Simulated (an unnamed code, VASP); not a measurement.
# Cross-check of Na8Ca4Si22B10O67 (glassy 63SiO2-14B2O3-11Na2O-11CaO (mol %)) between VASP and the unnamed code, part 2 of 2

Aim: how closely do two programs agree when they are given the same cell, functional and k mesh? Of the first pair: The structure shown is the start of the unnamed-code relaxation below; VASP solves that cell, so the two are compared at the walk's first step.

VASP 6.6.1 and the unnamed code.

So far. Step 3 (VASP: single point, PBEsol, start cell, pair 1): The run ends at a pressure of -2.61 GPa, with forces up to 4.8 eV/Å.

### 6. VASP: single point, PBEsol, relaxed cell, pair 2

Level of this step: PBEsol; plane waves and PAW (Si, B, Na_pv, Ca_sv, O) (VASP).

The same cell, functional, mesh and smearing now go to VASP, with its own data sets.

INCAR

```
SYSTEM = Na8Ca4Si22B10O67
PREC = Accurate
ENCUT = 600
EDIFF = 1E-06
NELM = 120
ISMEAR = 0
SIGMA = 0.025
LREAL = Auto
ALGO = Normal
GGA = PS
NBANDS = 400
LORBIT = 11
LWAVE = .FALSE.
LCHARG = .FALSE.
ISIF = 2
LASPH = .TRUE.
GGA_COMPAT = .FALSE.
EFERMI = MIDGAP
NCORE = 4
```

POSCAR

```
Na8Ca4Si22B10O67
1.0
   11.3643760000      0.4982640000      0.4427850000
    0.4982640000     10.7759650000      0.1029160000
    0.4427850000      0.1029160000     11.2401510000
Si B Na Ca O
22 10 8 4 67
Direct
    0.8744700000      0.9538700000      0.0821600000
    0.6737300000      0.0724100000      0.6753300000
    0.7366100000      0.5615000000      0.2836700000
    0.2576300000      0.1186000000      0.1152400000
    0.3844900000      0.7486300000      0.4734500000
    0.7033700000      0.3627800000      0.4546900000
    0.4326200000      0.2069100000      0.6793700000
    0.5527500000      0.1622600000      0.3488600000
    0.0006800000      0.5595600000      0.3241200000
    0.8866300000      0.0090100000      0.5377000000
    0.3513100000      0.3142200000      0.2625500000
    0.7564300000      0.9616700000      0.3358700000
    0.0756900000      0.5310000000      0.5836900000
    0.9704800000      0.2789400000      0.3515200000
    0.6398000000      0.0456400000      0.9589700000
    0.1166400000      0.1585500000      0.7852800000
    0.3947200000      0.4568700000      0.0283900000
    0.4234700000      0.8912500000      0.0578200000
    0.7069900000      0.7102400000      0.7499800000
    0.6462000000      0.3269100000      0.9589400000
    0.3552000000      0.0329800000      0.5189600000
    0.6323100000      0.4484700000      0.7203900000
    0.4332200000      0.6211500000      0.6971100000
    0.0254700000      0.3237700000      0.9409000000
    0.7936100000      0.4737500000      0.0632300000
    0.3185300000      0.2533200000      0.8953800000
    0.0046200000      0.1647300000      0.1167700000
    0.3204100000      0.6949900000      0.9263400000
    0.7283600000      0.8464100000      0.5502400000
    0.5401500000      0.7357900000      0.2456600000
[... 75 atom lines left out ...]
    0.0479200000      0.4463900000      0.9164500000
    0.6538000000      0.6771200000      0.2245300000
    0.4857800000      0.2480000000      0.2494100000
    0.0285700000      0.0085700000      0.5421400000
    0.6881800000      0.3890900000      0.5960600000
    0.3618900000      0.6868900000      0.7822800000
```

KPOINTS

```
Automatic mesh
0
Gamma
1 1 1
0 0 0
```

PAW data sets: Si, B, Na_pv, Ca_sv and O (PBE family, release 64).

Command:

```
> mpirun -np 16 vasp_gam
```

What it wrote:

```text
[banner, memory and clock lines left out]
running   16 mpi-ranks, on    1 nodes
[...]
[... a notice as in an earlier step ...]

 LDA part: xc-table for (Slater+PW92), standard interpolation
 POSCAR, INCAR and KPOINTS ok, starting setup
[...]
entering main loop
       N       E                     dE             d eps       ncg     rms          rms(c)
DAV:   1     0.824607700199E+04    0.82461E+04   -0.37047E+05   800   0.185E+03
DAV:   2     0.193834961945E+03   -0.80522E+04   -0.75393E+04   912   0.483E+02
DAV:   3    -0.889323792860E+03   -0.10832E+04   -0.10585E+04   872   0.194E+02
DAV:   4    -0.950660430720E+03   -0.61337E+02   -0.60584E+02  1024   0.499E+01
[...]
DAV:  19    -0.857386204187E+03   -0.25194E-05   -0.10055E-05   960   0.747E-03    0.516E-03
DAV:  20    -0.857386205265E+03   -0.10778E-05   -0.25307E-06   720   0.443E-03    0.211E-03
DAV:  21    -0.857386205410E+03   -0.14510E-06   -0.82819E-07   592   0.217E-03
   1 F= -.85738621E+03 E0= -.85738621E+03  d E =0.000000E+00
```

Parts of OUTCAR (step 6):

```text
  Total        2.6835266      2.8627958      3.0222497      0.1592553      0.0242199      0.0696813
  in kB        3.1348451      3.3442641      3.5305351      0.1860391      0.0282933      0.0814003
  external PRESSURE =       3.3365481 kB  Pullay stress =       0.0000000 kB

  FREE ENERGIE OF THE ION-ELECTRON SYSTEM (eV)
  ---------------------------------------------------
  free  energy   TOTEN  =      -857.3862054104 eV

  energy  without entropy=     -857.3862054104  energy(sigma->0) =     -857.38620541

[... 1 part as in an earlier step ...]

[... 2 further parts left out ...]
[key lines of the parts left out:]
E-fermi :   3.7304
```

The run ends at a pressure of 0.33 GPa, with forces up to 0.17 eV/Å.

### 7. Comparison

What differs besides the data sets and the points named for the pairs above, as far as they apply: the data sets hold 632 valence electrons in the unnamed code (on its default PAW (the set named soft_2) files) and 616 in VASP; the cutoff is 420 eV in the unnamed code and 600 eV in VASP (PREC = Accurate, projectors in real space). Total energies have different zeros and are not compared.

Compared:

| quantity | unnamed code | VASP | difference |
| --- | --- | --- | --- |
| pressure (GPa) | 0.00 | 0.33 | -0.33 |
| gap on the k mesh (eV) | 4.253 | 4.250 | +0.004 |

Forces on 7 of the 111 atoms, those with the largest forces and the largest differences (eV/Å; atoms numbered as in POSCAR):

| atom | unnamed code x, y, z | VASP x, y, z |
| --- | --- | --- |
| Si5 | 0.006, -0.003, 0.005 | 0.157, -0.023, 0.008 |
| Si13 | -0.001, -0.016, 0.000 | 0.086, 0.004, -0.071 |
| O51 | 0.001, 0.003, 0.000 | -0.001, -0.115, 0.015 |
| O59 | 0.001, 0.005, 0.002 | 0.018, 0.096, 0.062 |
| O81 | 0.002, 0.002, -0.001 | -0.117, 0.040, 0.058 |
| O102 | 0.001, 0.002, -0.002 | -0.091, -0.080, 0.004 |
| O104 | -0.004, 0.003, -0.001 | -0.160, -0.012, -0.038 |

The forces differ by 34 meV/Å r.m.s., where the r.m.s. force is 0.002 eV/Å in the unnamed code and 0.034 eV/Å in VASP: the atoms lie near their places of rest in the unnamed code, so a percentage would say little (all taken over all components). A gap on the mesh is an upper bound, since the band edges may lie between its points.

### 8. What came out

- r.m.s. force difference (single point, PBEsol, start cell, pair 1): 3.0 % of the r.m.s. force
- r.m.s. force difference (single point, PBEsol, relaxed cell, pair 2): 34 meV/Å

The r.m.s. force difference is 34 meV/Å (single point, PBEsol, relaxed cell, pair 2), beyond the 12 meV/Å picked in this series as the mark of a large difference. The data sets hold unlike numbers of valence electrons (632 in the unnamed code and 616 in VASP), so part of the differences may come from the potentials. What causes the difference of the single point, PBEsol, start cell, pair 1 pair stays open here. What causes the difference of the single point, PBEsol, relaxed cell, pair 2 pair stays open here. How closely two codes agree says nothing of how well the functional describes the real material.

[Lines on the potential files, build, host, timing and source positions are cut from VASP's logs without a mark.]

[Logs are printed without paths, hosts, clocks, repeated set-up lines and the standing remarks that a program may print on its own settings, such as how far it seeks lower states.]

[Hosts, paths, dates, database ids (printed as entryN), source tags and the programs' standing remarks are cut or masked in the printed files.]

[VASP runs that did not converge can be left out without a line of their own.]
